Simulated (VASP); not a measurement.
OSZICAR of a VASP run on Cu₃Au (L1_2):

**OSZICAR**
```
       N       E                     dE             d eps       ncg     rms          rms(c)
DAV:   1     0.369241952546E+03    0.36924E+03   -0.20882E+04  1876   0.270E+03
DAV:   2     0.290806631510E+02   -0.34016E+03   -0.33069E+03  1826   0.446E+02
DAV:   3    -0.571579208477E+01   -0.34796E+02   -0.33148E+02  2354   0.180E+02
DAV:   4    -0.687201972133E+01   -0.11562E+01   -0.11503E+01  2586   0.365E+01
DAV:   5    -0.688322194313E+01   -0.11202E-01   -0.11199E-01  2696   0.325E+00    0.152E+01
DAV:   6    -0.541216367825E+01    0.14711E+01   -0.29544E+01  2130   0.122E+02    0.773E+00
DAV:   7    -0.413910066339E+01    0.12731E+01   -0.74776E+00  2246   0.901E+01    0.444E+00
DAV:   8    -0.414509659427E+01   -0.59959E-02   -0.50129E-01  2418   0.785E+00    0.305E+00
DAV:   9    -0.415130783319E+01   -0.62112E-02   -0.31991E-01  2802   0.136E+01    0.195E+00
DAV:  10    -0.411854894828E+01    0.32759E-01   -0.16125E-01  2980   0.111E+01    0.175E-01
DAV:  11    -0.411951509725E+01   -0.96615E-03   -0.15340E-02  2648   0.150E+00    0.217E-01
DAV:  12    -0.411936368113E+01    0.15142E-03   -0.31254E-04  2782   0.236E-01    0.879E-02
DAV:  13    -0.411931509674E+01    0.48584E-04   -0.21296E-04  2606   0.147E-01    0.206E-02
DAV:  14    -0.411931503005E+01    0.66695E-07   -0.14877E-05  2150   0.406E-02    0.118E-02
DAV:  15    -0.411931499828E+01    0.31770E-07   -0.64172E-07  2182   0.130E-02
   1 F= -.41193150E+01 E0= -.41192075E+01  d E =-.322477E-03
```

Q: Which electronic solver shows in the log?

A: It is blocked Davidson (ALGO = Normal, or the opening steps of other solvers). The INCAR had ALGO = Normal.

Q: Can the final energy be trusted as converged?

A: Self-consistency was reached. It stopped with EDIFF = 1E-7, NELM = 100 (vdW-DF-cx, plane waves, VASP's PBE PAW potentials (set 64)).

The compound is Cu3Au in the L1_2 structure. This cell is one point of a volume scan, at 1.06 of the reference volume.
